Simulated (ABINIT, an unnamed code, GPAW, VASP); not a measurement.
# Ga2HgTe4 (I-4, 7 atoms in the cell) computed with different codes at matched settings

Self-consistent single point.

```xyz
7
Lattice="-3.1016 3.1016 5.9590 3.1016 -3.1016 5.9590 3.1016 3.1016 -5.9590" Properties=species:S:1:pos:R:3 pbc="T T T"
Ga     0.0000     0.0000     5.9590
Ga     3.1016     0.0000     2.9795
Hg     0.0000     0.0000     0.0000
Te    -1.3974     1.5244     4.3165
Te     1.5244     1.3974     7.6014
Te     4.4990     1.5772    -1.6424
Te     1.5772     1.7042     1.6424
```

All programs got the same cell, k-point mesh and kind of occupations (in the unnamed code's words: kpoints.mp_grid.grid = 3 3 3; scf.occupations.method = fermi_dirac; scf.occupations.width = 0.01 eV); potentials, basis and cutoffs are each program's usual ones.

```tsv
code	model	pressure (GPa)	largest force (eV/Å)	gap on the mesh (eV)	cutoff
VASP	PBEsol, VASP's PBE PAW potentials (set 64)	-0.97	0.088	0.663	300 eV
GPAW	PBEsol, GPAW PAW datasets PBEsol (made by gpaw-setup)	-0.98	0.086	0.718	600 eV
unnamed code	PBEsol, PAW files made with PBE	-0.99	0.082	0.681	default
ABINIT	PBEsol, norm-conserving pseudopotentials (PseudoDojo nc-sr-04 PBEsol standard)	-0.98	0.088	0.669	41 Ha
```

Gaps are read on the mesh.

The spread over the programs that give each value: pressure within 0.02 GPa; largest force within 0.006 eV/Å; gap on the mesh within 0.055 eV.

The starting cell comes from a database of computed structures (which also holds hypothetical and non-ambient phases and stackings), without a prior relaxation at this level. On the unnamed code's run: Spin-orbit coupling is off.

Task: Why do the programs differ, and what cannot be compared?

Result: Differences of this kind can come from the potentials, where these differ, and from what each basis and cutoff leave unconverged. The valence holds different numbers of electrons (VASP 62, GPAW 48, the unnamed code 110, ABINIT 110). The zero of total energies and Fermi levels follows the potentials and each program's conventions, so they are not compared here. The unnamed code's pressure is given at a fixed set of plane waves, as the other plane-wave codes print theirs; with its correction for the finite basis it is -0.96 GPa.

VASP's run is marked for a possible Pulay error in its stress at this cutoff; no cutoff test was made.

Left out of this page: Quantum ESPRESSO, CP2K and SIESTA (not drawn, or without a comparable value); FLEUR (with a known weakness of the program).

Keys are those of the unnamed code.
